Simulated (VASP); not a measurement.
# NdMg3 (Pm-3m) in VASP: single point with PBEsol

Aim: the single point of NdMg3 with PBEsol.

Program: VASP 6.6.1. These are calculated values, not measurements. Logs are shortened: lines on timing, memory, paths and dates and some standing lists are left out, and cuts for length are marked.

## Step 1: The cell of the first run

It takes space group Pm-3m (No. 221, cubic). The conventional cell has a = 4.736 Å, b = 4.736 Å, c = 4.736 Å, α = 90.00°, β = 90.00°, γ = 90.00°. Nd (site symmetry m-3m) has 12 Mg at 3.35 Å within 4.4 Å. Within 4.4 Å of Mg (site symmetry 4/mmm) lie 4 Nd at 3.35 Å and 8 Mg at 3.35 Å.

## Step 2: Single point, PBEsol, collinear spin, ferromagnetic start

POSCAR

```
NdMg3
1.0
    4.7358161860      0.0000000000      0.0000000000
    0.0000000000      4.7358161860      0.0000000000
    0.0000000000      0.0000000000      4.7358161860
Nd Mg
1 3
Direct
    0.0000000000      0.0000000000      0.0000000000
    0.0000000000      0.5000000000      0.5000000000
    0.5000000000      0.5000000000      0.0000000000
    0.5000000000      0.0000000000      0.5000000000
```

INCAR.step1

```
SYSTEM = NdMg3
ALGO     = Normal         ! electronic algorithm
EDIFF    = 1E-6           ! SCF threshold, eV
ENCUT    = 520            ! plane-wave cutoff, eV
GGA      = PS             ! functional
ISIF     = 2              ! what is computed and relaxed
ISMEAR   = 0              ! smearing method
ISPIN    = 2              ! spin polarisation
LASPH    = .TRUE.         ! aspherical terms in the spheres
LCHARG   = .TRUE.         ! write CHGCAR
LMAXMIX  = 6              ! l up to which the mixer works
LREAL    = .FALSE.        ! projectors in reciprocal space
LWAVE    = .FALSE.        ! write WAVECAR
MAGMOM   = 3.97 0 0 0     ! initial moments
NBANDS   = 22             ! bands
NELM     = 150            ! most SCF steps
PREC     = Accurate       ! precision mode
SIGMA    = 0.05           ! smearing width, eV
```

KPOINTS.step1

```
k-points
0
G
  8 8 8
  0 0 0
```

INCAR.step2

```
SYSTEM = NdMg3
ALGO     = Normal         ! electronic algorithm
EDIFF    = 1E-6           ! SCF threshold, eV
ENCUT    = 520            ! plane-wave cutoff, eV
GGA      = PS             ! functional
ICHARG   = 11             ! starting density
ISIF     = 2              ! what is computed and relaxed
ISMEAR   = -5             ! smearing method
ISPIN    = 2              ! spin polarisation
LASPH    = .TRUE.         ! aspherical terms in the spheres
LCHARG   = .FALSE.        ! write CHGCAR
LMAXMIX  = 6              ! l up to which the mixer works
LORBIT   = 10             ! projections on sites
LREAL    = .FALSE.        ! projectors in reciprocal space
LWAVE    = .FALSE.        ! write WAVECAR
MAGMOM   = 3.97 0 0 0     ! initial moments
NEDOS    = 2001           ! points of the DOS
NELM     = 150            ! most SCF steps
PREC     = Accurate       ! precision mode
SIGMA    = 0.05           ! smearing width, eV
```

KPOINTS.step2

```
k-points
0
G
  12 12 12
  0 0 0
```

Potentials or basis: VASP PAW PBE potentials, release 64 (Nd, Mg).

Started as:

```console
cat potpaw_PBE.64/Nd/POTCAR potpaw_PBE.64/Mg/POTCAR > POTCAR
cp INCAR.step1 INCAR
cp KPOINTS.step1 KPOINTS
mpirun -np 1 vasp_std > vasp.out
cp INCAR.step2 INCAR
cp KPOINTS.step2 KPOINTS
mpirun -np 1 vasp_std > vasp.out
```

OUTCAR:

```text
SYSTEM = NdMg3
   EDIFF = 1E-6
   ENCUT = 520
   GGA = PS
   ICHARG = 11
   ISIF = 2
   ISMEAR = -5
   ISPIN = 2
   LASPH = .TRUE.
   LORBIT = 10
   LREAL = .FALSE.
   NELM = 150
   PREC = Accurate

 ion  position               nearest neighbor table
   1  0.000  0.000  0.000-   2 3.35   3 3.35   4 3.35   2 3.35   4 3.35   2 3.35   3 3.35   2 3.35
                             3 3.35   4 3.35   4 3.35   3 3.35
   2  0.000  0.500  0.500-   1 3.35   3 3.35   4 3.35   1 3.35   3 3.35   1 3.35   4 3.35   1 3.35
                             3 3.35   4 3.35   3 3.35   4 3.35
   3  0.500  0.500  0.000-   1 3.35   2 3.35   4 3.35   2 3.35   4 3.35   1 3.35   4 3.35   4 3.35
                             1 3.35   2 3.35   2 3.35   1 3.35
   4  0.500  0.000  0.500-   1 3.35   2 3.35   3 3.35   1 3.35   3 3.35   2 3.35   3 3.35   3 3.35
                             1 3.35   2 3.35   1 3.35   2 3.35

  LATTYP: Found a simple cubic cell.
 ALAT       =     4.7358161860

  Lattice vectors:

 A1 = (   4.7358161860,   0.0000000000,   0.0000000000)
 A2 = (   0.0000000000,   4.7358161860,   0.0000000000)
 A3 = (   0.0000000000,   0.0000000000,   4.7358161860)

Analysis of symmetry for initial positions (statically):
=====================================================================
 Subroutine PRICEL returns:
 Original cell was already a primitive cell.

 Routine SETGRP: Setting up the symmetry group for a
 simple cubic supercell.

 Subroutine GETGRP returns: Found 48 space group operations
 (whereof 48 operations were pure point group operations)
 out of a pool of 48 trial point group operations.

The static configuration has the point symmetry O_h .

Analysis of symmetry for dynamics (positions and initial velocities):
=====================================================================
 Subroutine PRICEL returns:
 Original cell was already a primitive cell.

 Routine SETGRP: Setting up the symmetry group for a
 simple cubic supercell.

 Subroutine GETGRP returns: Found 48 space group operations
 (whereof 48 operations were pure point group operations)
 out of a pool of 48 trial point group operations.

The dynamic configuration has the point symmetry O_h .

Analysis of structural, dynamic, and magnetic symmetry:
=====================================================================
 Subroutine PRICEL returns:
 Original cell was already a primitive cell.
[... 138 lines left out ...]
   LORBIT       =     10    0 simple, 1 ext, 2 COOP (PROOUT), +10 PAW based schemes
   GGA     = PS    functional components
   LHFCALC =     F    Hartree Fock is set to
   AEXX    =    0.0000 exact exchange contribution
   IVDW    =     0    specifies the selected vdW correction
   LEPSILON=     F    determine dielectric tensor
   LRPA    =     F    only Hartree local field effects (RPA)
 spin polarized calculation
 Fermi weights with tetrahedron method with Bloechl corrections
  energy-cutoff  :      520.00
  volume of cell :      106.21
 maximum number of plane-waves:      2897
 NGX is ok and might be reduce to    36

 number of electron      20.0000005 magnetization       4.6229658

 Free energy of the ion-electron system (eV)
  ---------------------------------------------------
  ext. energy  EPLUGINS =         0.00000000
  ---------------------------------------------------
  free energy    TOTEN  =       -11.97145967 eV

  energy without entropy =      -11.97145967  energy(sigma->0) =      -11.97145967

 E-fermi :   2.8450     XC(G=0):  -8.9131

 val. band max:        2.8666051484   @ k =   0.3333   0.3333   0.0000
 cond. band min:       2.8266126034   @ k =   0.2500   0.1667   0.0833
 fundamental gap:     -0.0399925449
 Fermi energy:         2.8450149633

 spin component 1

 k-point     1 :       0.0000    0.0000    0.0000
  band No.  band energies     occupation
      1     -34.4325      1.00000
      2     -15.6649      1.00000
      3     -15.6649      1.00000
      4     -15.6649      1.00000
      5      -3.0751      1.00000
      6       1.6200      1.00000
[... 435 lines left out ...]
      5      -1.1180      1.00000
      6      -0.0407      1.00000
[... 8 lines left out ...]
     15       3.0834      0.00000
     16       3.2696      0.00000

 [... further k-points ...]

 spin component 2

 k-point     1 :       0.0000    0.0000    0.0000
  band No.  band energies     occupation
      1     -32.8071      1.00000
      2     -14.3853      1.00000
      3     -14.3853      1.00000
      4     -14.3853      1.00000
      5      -2.7012      1.00000
      6       2.1736      1.00000
[... 435 lines left out ...]
      5      -0.7858      1.00000
      6       0.3986      1.00000
[... 8 lines left out ...]
     15       5.1825      0.00000
     16       5.3018      0.00000

 [... further k-points ...]
[... 5 lines left out ...]
  --------------------------------------------------------------------------------------
  -------------------------------------------------------------------------------------
  Total       -2.6409128     -2.6409128     -2.6409128      0.0000000     -0.0000000      0.0000000
  in kB      -39.8364048    -39.8364048    -39.8364048      0.0000000     -0.0000000      0.0000000
  external PRESSURE =     -39.8364048 kB  Pullay stress =       0.0000000 kB

 VOLUME and BASIS-vectors are now :
 -----------------------------------------------------------------------------
  energy-cutoff  :      520.00
  volume of cell :      106.21
      direct lattice vectors                 reciprocal lattice vectors
     4.735816186  0.000000000  0.000000000     0.211156844  0.000000000  0.000000000
     0.000000000  4.735816186  0.000000000     0.000000000  0.211156844  0.000000000
     0.000000000  0.000000000  4.735816186     0.000000000  0.000000000  0.211156844

 POSITION                                       TOTAL-FORCE (eV/Angst)
 -----------------------------------------------------------------------------------
      0.00000      0.00000      0.00000         0.000000      0.000000      0.000000
      0.00000      2.36791      2.36791         0.000000      0.000000      0.000000
      2.36791      2.36791      0.00000         0.000000      0.000000      0.000000
      2.36791      0.00000      2.36791         0.000000      0.000000      0.000000
 -----------------------------------------------------------------------------------
    total drift:                               -0.000000     -0.000000     -0.000000

  FREE ENERGIE OF THE ION-ELECTRON SYSTEM (eV)
  ---------------------------------------------------
  free  energy   TOTEN  =       -11.9714596733 eV

  energy  without entropy=      -11.9714596733  energy(sigma->0) =      -11.97145967

 total charge

# of ion       s       p       d       f       tot
--------------------------------------------------
    1        1.987   5.387   0.541   3.217  11.131
    2        0.237   0.112   0.010   0.000   0.359
    3        0.237   0.112   0.010   0.000   0.359
    4        0.237   0.112   0.010   0.000   0.359
--------------------------------------------------
tot          2.698   5.724   0.570   3.217  12.208

 magnetization (x)

# of ion       s       p       d       f       tot
--------------------------------------------------
    1       -0.008  -0.100   0.196   3.194   3.283
    2       -0.004   0.026   0.002   0.000   0.024
    3       -0.004   0.026   0.002   0.000   0.024
    4       -0.004   0.026   0.002   0.000   0.024
--------------------------------------------------
tot         -0.020  -0.020   0.202   3.194   3.356
```

OUTCAR.step1:

```text
SYSTEM = NdMg3
   EDIFF = 1E-6
   ENCUT = 520
   GGA = PS
   ISIF = 2
[... 1455 lines left out ...]
      0.00000      0.00000      0.00000         0.000000      0.000000      0.000000
      0.00000      2.36791      2.36791         0.000000      0.000000      0.000000
      2.36791      2.36791      0.00000         0.000000      0.000000      0.000000
      2.36791      0.00000      2.36791         0.000000      0.000000      0.000000
 -----------------------------------------------------------------------------------
    total drift:                               -0.000000     -0.000000     -0.000000

  FREE ENERGIE OF THE ION-ELECTRON SYSTEM (eV)
  ---------------------------------------------------
  free  energy   TOTEN  =       -11.9720787691 eV

  energy  without entropy=      -11.9636069495  energy(sigma->0) =      -11.96784286
```

It took 4.2 min on 1 thread of AMD EPYC 9R45 (Zen 5), shared host; peak memory 0.4 GiB.

What came out:

```
Net moment                                            : 4.62 μB per cell
Site moments                                          : Nd +3.28; Mg +0.02 μB
Valence electrons inside the program's atomic spheres : Nd 11.13; Mg 0.36
```

Caveat: the magnetic or orbital state may not be the lowest; the PAW data sets were made with another functional, which shifts forces and pressure a little; spin-orbit coupling is left out, which moves the levels of the heavy elements; semilocal functionals describe open f shells poorly, which spoils levels, moments and volumes. The state reached can hang on the start; a lower one may exist.
